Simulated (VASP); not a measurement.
# La2Pt6C in VASP: single point with PBEsol

Aim: the single point of La2Pt6C with PBEsol.

Program: VASP 6.6.1. These are calculated values, not measurements. Logs are shortened: lines on timing, memory, paths and dates and some standing lists are left out, and cuts for length are marked.

### Step 1. The cell of the first run

The cell holds a slab with vacuum, 9 atoms: a = 4.373 Å, b = 5.381 Å, c = 23.660 Å, α = 90.00°, β = 90.00°, γ = 90.00°.

### Step 2. Single point, PBEsol

Contents of INCAR:

```
PREC = Accurate
ENCUT = 520
EDIFF = 1E-6
ISMEAR = 0
SIGMA = 0.1
LREAL = F
LASPH = T
NELM = 80
ALGO = Fast
ISIF = 2
LWAVE = F
LCHARG = T
LDIPOL = T
IDIPOL = 3
DIPOL = 0.5 0.5 0.477
GGA = PS
LELF = T
LVHAR = T
LVACPOTAV = T
NBANDS = 53
```

Contents of KPOINTS:

```
Automatic mesh
0
Gamma
  7 6 1
```

Contents of POSCAR:

```
La2Pt6C
1.0
    4.3734319752      0.0000000000      0.0000000000
    0.0000000000      5.3808102183      0.0000000000
    0.0000000000      0.0000000000     23.6599183420
La Pt C
2 6 1
Direct
    0.0000000000      0.5000000000      0.3592573684
    0.0000000000      0.0000000000      0.5477553468
    0.5000000000      0.0000000000      0.3592573684
    0.0000000000      0.0000000000      0.4249087409
    0.5000000000      0.2489420761      0.4584052088
    0.5000000000      0.7510579239      0.4584052088
    0.0000000000      0.5000000000      0.4939646489
    0.5000000000      0.5000000000      0.5568857745
    0.5000000000      0.5000000000      0.6302993532
```

Potentials or basis: VASP PAW PBE potentials, release 64 (La, Pt, C).

The run is started by

```
cat potpaw_PBE.64/La/POTCAR potpaw_PBE.64/Pt/POTCAR potpaw_PBE.64/C/POTCAR > POTCAR
mpirun -np 1 vasp_std > vasp.out
```

OUTCAR:

```text
PREC = Accurate
   ENCUT = 520
   EDIFF = 1E-6
   ISMEAR = 0
   LREAL = F
   LASPH = T
   NELM = 80
   ISIF = 2
   GGA = PS

 ion  position               nearest neighbor table
   1  0.000  0.500  0.359-   4 3.11   4 3.11   7 3.19   3 3.47   3 3.47   3 3.47   3 3.47   6 3.48
                             5 3.48   6 3.48   5 3.48
   2  0.000  0.000  0.548-   4 2.91   7 2.98   7 2.98   5 3.32   6 3.32   5 3.32   6 3.32   8 3.47
                             8 3.47   8 3.47   8 3.47
   3  0.500  0.000  0.359-   4 2.68   4 2.68   6 2.70   5 2.70   1 3.47   1 3.47   1 3.47   1 3.47

   4  0.000  0.000  0.425-   3 2.68   3 2.68   6 2.68   5 2.68   5 2.68   6 2.68   2 2.91   1 3.11
                             1 3.11   7 3.15   7 3.15
   5  0.500  0.249  0.458-   6 2.68   4 2.68   4 2.68   8 2.69   3 2.70   6 2.70   7 2.70   7 2.70
                             2 3.32   2 3.32   1 3.48   1 3.48
   6  0.500  0.751  0.458-   5 2.68   4 2.68   4 2.68   8 2.69   3 2.70   5 2.70   7 2.70   7 2.70
                             2 3.32   2 3.32   1 3.48   1 3.48
   7  0.000  0.500  0.494-   8 2.65   8 2.65   5 2.70   5 2.70   6 2.70   6 2.70   2 2.98   2 2.98
                             4 3.15   4 3.15   1 3.19
   8  0.500  0.500  0.557-   9 1.74   7 2.65   7 2.65   6 2.69   5 2.69   2 3.47   2 3.47   2 3.47
                             2 3.47
   9  0.500  0.500  0.630-   8 1.74

  LATTYP: Found a simple orthorhombic cell.
 ALAT       =     4.3734319752
 B/A-ratio  =     1.2303404395
 C/A-ratio  =     5.4099202814

  Lattice vectors:

 A1 = (   4.3734319752,   0.0000000000,   0.0000000000)
 A2 = (   0.0000000000,   5.3808102183,   0.0000000000)
 A3 = (   0.0000000000,   0.0000000000,  23.6599183420)

Analysis of symmetry for initial positions (statically):
=====================================================================
 Subroutine PRICEL returns:
 Original cell was already a primitive cell.

 Routine SETGRP: Setting up the symmetry group for a
 simple orthorhombic supercell.

 Subroutine GETGRP returns: Found  4 space group operations
 (whereof  4 operations were pure point group operations)
 out of a pool of  8 trial point group operations.

The static configuration has the point symmetry C_2v.

Analysis of symmetry for dynamics (positions and initial velocities):
=====================================================================
 Subroutine PRICEL returns:
 Original cell was already a primitive cell.

 Routine SETGRP: Setting up the symmetry group for a
 simple orthorhombic supercell.

 Subroutine GETGRP returns: Found  4 space group operations
 (whereof  4 operations were pure point group operations)
 out of a pool of  8 trial point group operations.

The dynamic configuration has the point symmetry C_2v.

 Subroutine INISYM returns: Found  4 space group operations
 (whereof  4 operations are pure point group operations),
 and found     1 'primitive' translations

----------------------------------------------------------------------------------------

                                     Primitive cell

  volume of cell :     556.7796

  direct lattice vectors                    reciprocal lattice vectors
     4.373431975  0.000000000  0.000000000     0.228653379  0.000000000  0.000000000
     0.000000000  5.380810218  0.000000000     0.000000000  0.185845618  0.000000000
     0.000000000  0.000000000 23.659918342     0.000000000  0.000000000  0.042265573

  length of vectors
     4.373431975  5.380810218 23.659918342     0.228653379  0.185845618  0.042265573

  position of ions in fractional coordinates (direct lattice)
     0.000000000  0.500000000  0.359257368
     0.000000000  0.000000000  0.547755347
     0.500000000  0.000000000  0.359257368
     0.000000000  0.000000000  0.424908741
     0.500000000  0.248942076  0.458405209
     0.500000000  0.751057924  0.458405209
     0.000000000  0.500000000  0.493964649
     0.500000000  0.500000000  0.556885775
     0.500000000  0.500000000  0.630299353

  ion indices of the primitive-cell ions
   primitive index   ion index
                 1           1
                 2           2
                 3           3
                 4           4
                 5           5
                 6           6
                 7           7
                 8           8
                 9           9

----------------------------------------------------------------------------------------

 KPOINTS: Automatic mesh

Automatic generation of k-mesh.
 Grid dimensions read from file:
 generate k-points for:    7    6    1

 Generating k-lattice:

  Cartesian coordinates                     Fractional coordinates (reciprocal lattice)
     0.032664768  0.000000000  0.000000000     0.142857143  0.000000000  0.000000000
     0.000000000  0.030974270  0.000000000     0.000000000  0.166666667  0.000000000
     0.000000000  0.000000000  0.042265573     0.000000000  0.000000000  1.000000000

  Length of vectors
     0.032664768  0.030974270  0.042265573

  Shift w.r.t. Gamma in fractional coordinates (k-lattice)
     0.000000000  0.000000000  0.000000000

 Subroutine IBZKPT returns following result:
 ===========================================

 Found     16 irreducible k-points:

 Following reciprocal coordinates:
            Coordinates               Weight
  0.000000  0.000000  0.000000      1.000000
  0.142857  0.000000  0.000000      2.000000
  0.285714  0.000000  0.000000      2.000000
  0.428571  0.000000  0.000000      2.000000
  0.000000  0.166667  0.000000      2.000000
  0.142857  0.166667  0.000000      4.000000
[... 8 lines left out ...]
  0.285714  0.500000  0.000000      2.000000
  0.428571  0.500000  0.000000      2.000000
   k-points           NKPTS =     16   k-points in BZ     NKDIM =     16   number of bands    NBANDS=     53
   number of dos      NEDOS =    301   number of ions     NIONS =      9
   total plane-waves  NPLWV = 259200
   dimension x,y,z NGX =    36 NGY =   40 NGZ =  180
   dimension x,y,z NGXF=    72 NGYF=   80 NGZF=  360
   ions per type =               2   6   1
   NGX,Y,Z   is equivalent  to a cutoff of  13.68, 12.36, 12.65 a.u.
   NGXF,Y,Z  is equivalent  to a cutoff of  27.37, 24.72, 25.30 a.u.
 SYSTEM =  unknown system
   PREC   = accura    normal or accurate (medium, high low for compatibility)
   ISTART =      0    job   : 0-new  1-cont  2-samecut
   ICHARG =      2    charge: 1-file 2-atom 10-const
   ISPIN  =      1    spin polarized calculation?
   LNONCOLLINEAR =      F non collinear calculations
   LSORBIT =      F    spin-orbit coupling
   LASPH  =      T    aspherical Exc in radial PAW
   ENCUT  =  520.0 eV  38.22 Ry    6.18 a.u.   8.13 10.00 43.99*2*pi/ulx,y,z
   NELM   =     80;   NELMIN=  2; NELMDL= -5     # of ELM steps
   EDIFF  = 0.1E-05   stopping-criterion for ELM
   LREAL  =      F    real-space projection
   EDIFFG = 0.1E-04   stopping-criterion for IOM
   NSW    =      0    number of steps for IOM
   IBRION =     -1    ionic relax: 0-MD 1-quasi-New 2-CG
   NFREE  =      0    steps in history (QN), initial steepest desc. (CG)
   ISIF   =      2    stress and relaxation
   ISYM   =      2    0-nonsym 1-usesym 2-fastsym
   POTIM  = 0.5000    time-step for ionic-motion
   TEBEG  =    0.0;   TEEND  =   0.0 temperature during run
   PSTRESS=    0.0 pullay stress
   NELECT =      86.0000    total number of electrons
   NUPDOWN=      -1.0000    fix difference up-down
   EMIN   =  10.00;   EMAX   =-10.00  energy-range for DOS
   EFERMI =   0.00;   METHOD = LEGACY
   ISMEAR =     0;   SIGMA  =   0.10  broadening in eV -4-tet -1-fermi 0-gaus
   EFERMI_NEDOS =   21; number of points for ismear=-14 and -15
   IALGO  =     68    algorithm
   IMIX   =      4    mixing-type and parameters
     AMIX     =   0.40;   BMIX     =  1.00
     AMIX_MAG =   1.60;   BMIX_MAG =  1.00
  volume/ion in A,a.u.               =      61.86       417.48
  Fermi-wavevector in a.u.,A,eV,Ry     =   0.878375  1.659888 10.497471  0.771542
  Thomas-Fermi vector in A             =   1.998453
   LORBIT       =      0    0 simple, 1 ext, 2 COOP (PROOUT), +10 PAW based schemes
   GGA     = PS    functional components
   LHFCALC =     F    Hartree Fock is set to
   AEXX    =    0.0000 exact exchange contribution
   IVDW    =     0    specifies the selected vdW correction
   LEPSILON=     F    determine dielectric tensor
   LRPA    =     F    only Hartree local field effects (RPA)
 non-spin polarized calculation
 RMM-DIIS sequential band-by-band and
 Gauss-broadening in eV      SIGMA  =   0.10
  energy-cutoff  :      520.00
  volume of cell :      556.78
 maximum number of plane-waves:     15044
 NGX is ok and might be reduce to    36
   NGX = 17   NGY = 21   NGZ = 87

 dipolmoment           0.000000      0.000000     -0.000002 electrons x Angstroem

 number of electron      85.9999992 magnetization

 dipolmoment           0.000000      0.000000      0.184743 electrons x Angstroem

 Free energy of the ion-electron system (eV)
  ---------------------------------------------------
  ext. energy  EPLUGINS =         0.00000000
  ---------------------------------------------------
  free energy    TOTEN  =       -62.19879161 eV

  energy without entropy =      -62.16944217  energy(sigma->0) =      -62.18411689

 E-fermi :   0.1064     XC(G=0):  -4.4392

 val. band max:        0.0826013045   @ k =   0.1429   0.3333   0.0000
 cond. band min:       0.1113270707   @ k =   0.0000   0.1667   0.0000
 fundamental gap:      0.0287257661
 Fermi energy:         0.1063938491

 k-point     1 :       0.0000    0.0000    0.0000
  band No.  band energies     occupation
      1     -33.1570      2.00000
      2     -32.8561      2.00000
      3     -16.9401      2.00000
      4     -16.7494      2.00000
      5     -16.7431      2.00000
      6     -16.7243      2.00000
[... 45 lines left out ...]
     52       2.0020      0.00000
     53       2.0685      0.00000
[... 838 lines left out ...]
     52       1.9594      0.00000
     53       1.9890      0.00000

------------------------ aborting loop because EDIFF is reached ----------------------------------------

  FORCE on cell =-STRESS in cart. coord.  units (eV):
  Direction    XX          YY          ZZ          XY          YZ          ZX
  --------------------------------------------------------------------------------------
  -------------------------------------------------------------------------------------
  Total       -3.9388725     -7.4740463     -1.1126570      0.0000000      0.0000000      0.0000000
  in kB      -11.3344177    -21.5071603     -3.2017587      0.0000000      0.0000000      0.0000000
  external PRESSURE =     -12.0144456 kB  Pullay stress =       0.0000000 kB

 VOLUME and BASIS-vectors are now :
 -----------------------------------------------------------------------------
  energy-cutoff  :      520.00
  volume of cell :      556.78
      direct lattice vectors                 reciprocal lattice vectors
     4.373431975  0.000000000  0.000000000     0.228653379  0.000000000  0.000000000
     0.000000000  5.380810218  0.000000000     0.000000000  0.185845618  0.000000000
     0.000000000  0.000000000 23.659918342     0.000000000  0.000000000  0.042265573

 POSITION                                       TOTAL-FORCE (eV/Angst)
 -----------------------------------------------------------------------------------
      0.00000      2.69041      8.50000         0.000000      0.000000      1.304770
      0.00000      0.00000     12.95985         0.000000      0.000000      0.006646
      2.18672      0.00000      8.50000         0.000000      0.000000     -0.416012
      0.00000      0.00000     10.05331         0.000000      0.000000     -0.849702
      2.18672      1.33951     10.84583         0.000000      0.016799      0.004565
      2.18672      4.04130     10.84583        -0.000000     -0.016799      0.004565
      0.00000      2.69041     11.68716         0.000000      0.000000     -0.005665
      2.18672      2.69041     13.17587         0.000000      0.000000     -0.295703
      2.18672      2.69041     14.91283         0.000000      0.000000      0.246535
 -----------------------------------------------------------------------------------
    total drift:                                0.000000      0.000000     -0.000260

  FREE ENERGIE OF THE ION-ELECTRON SYSTEM (eV)
  ---------------------------------------------------
  free  energy   TOTEN  =       -62.1987916102 eV

  energy  without entropy=      -62.1694421673  energy(sigma->0) =      -62.18411689

 vacuum level on the upper side and lower side of the slab         5.028         3.607
```

Wall time 41 min (1 thread of Intel Xeon 6975P-C (Granite Rapids), shared host); peak memory 0.86 GiB.

Results:

```yaml
Free_energy: -62.1988 eV
Largest_force: 1.305 eV/Å
Band_gap_on_the_k_mesh: zero (bands 43 and 44 overlap by 0.48 eV)
```

Forces on the atoms (eV/Å):
```
La   0.000  0.000  1.305
La   0.000  0.000  0.007
Pt   0.000  0.000 -0.416
Pt   0.000  0.000 -0.850
Pt   0.000  0.017  0.005
Pt   0.000 -0.017  0.005
Pt   0.000  0.000 -0.006
Pt   0.000  0.000 -0.296
C    0.000  0.000  0.247
```

Caveat: the PAW data sets were made with another functional, which shifts forces and pressure a little; spin-orbit coupling is left out, which moves the levels of the heavy elements.

The gap in the log of VASP goes by the Fermi energy; the results here count the filled bands.